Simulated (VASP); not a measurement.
Computed with PBE GGA, VASP's PBE PAW potentials (set 64) (plane waves; VASP).

A VASP calculation is set up with these files.

File KPOINTS:
```
Automatic mesh
0
Gamma
  7 7 7
0 0 0
```

POSCAR:
```
SrF2
1.0
  0.0000000000   2.8229930000   2.8229930000
  2.8229930000   0.0000000000   2.8229930000
  2.8229930000   2.8229930000   0.0000000000
Sr F
1 2
Direct
  0.0000000000   0.0000000000   0.0000000000
  0.7500000000   0.7500000000   0.7500000000
  0.2500000000   0.2500000000   0.2500000000
```

### INCAR
```
# general
SYSTEM  = SrF2
PREC    = Accurate
ENCUT   = 240
LREAL   = .FALSE.   # projection in real space or not
LASPH   = .TRUE.   # aspherical one-centre terms

# electronic loop
EDIFF   = 1E-6   # SCF stop (eV)
NELM    = 100   # most electronic steps
ALGO    = Normal   # blocked Davidson
LMAXMIX = 4   # l cut-off of mixed one-centre charges

# smearing
ISMEAR  = 0
SIGMA   = 0.01   # width (eV)

# functional
GGA     = PE   # PBE

# ions
ISIF    = 2   # forces and stress, cell fixed

# output
LWAVE   = .FALSE.
LCHARG  = .FALSE.
```

POTCAR, in this order: Sr_sv F (PBE.64 set). Program: vasp_std.

At this cut-off the stress carries a Pulay error, which pulls relaxed volumes low.

### Question
Estimate the energy per atom (σ→0), pressure, band gap (on the k-mesh).

### Answer

* **energy per atom (σ→0)**: -565.6 kJ/mol of atoms
* **band gap (on the k-mesh)**: 7.63 eV
* **pressure**: -133.35 GPa (as printed; nearly all of it is Pulay error from the low cut-off, and even the sign is wrong for this compressed cell)

File OSZICAR:
```
...
DAV:   7    -0.175801721637E+02    0.10345E+00   -0.27868E-01   864   0.475E+00    0.649E-01
DAV:   8    -0.175870697817E+02   -0.68976E-02   -0.60116E-02   728   0.181E+00    0.537E-01
DAV:   9    -0.175848710489E+02    0.21987E-02   -0.13397E-02   736   0.784E-01    0.212E-01
DAV:  10    -0.175862628802E+02   -0.13918E-02   -0.10273E-03   640   0.250E-01    0.376E-02
DAV:  11    -0.175863010257E+02   -0.38145E-04   -0.77070E-05   864   0.608E-02    0.254E-02
DAV:  12    -0.175863106449E+02   -0.96193E-05   -0.16843E-05   648   0.278E-02    0.107E-02
DAV:  13    -0.175863111742E+02   -0.52923E-06   -0.39738E-06   704   0.140E-02
   1 F= -.17586311E+02 E0= -.17586311E+02  d E =-.402309E-58
```

The structure comes from a computed database's SrF2 entry; how it stands against other phases isn't given here. The cell was not relaxed at this level: the database's lattice was scaled by 0.97, which makes the volume 8.7 % smaller. The run is one of a series of settings (ENCUT = 240 against 400 in the base run, and the scaled lattice), some of them coarse on purpose. At 240 eV, far too low for fluorine, the total energy isn't converged either, and the band gap can be off too.
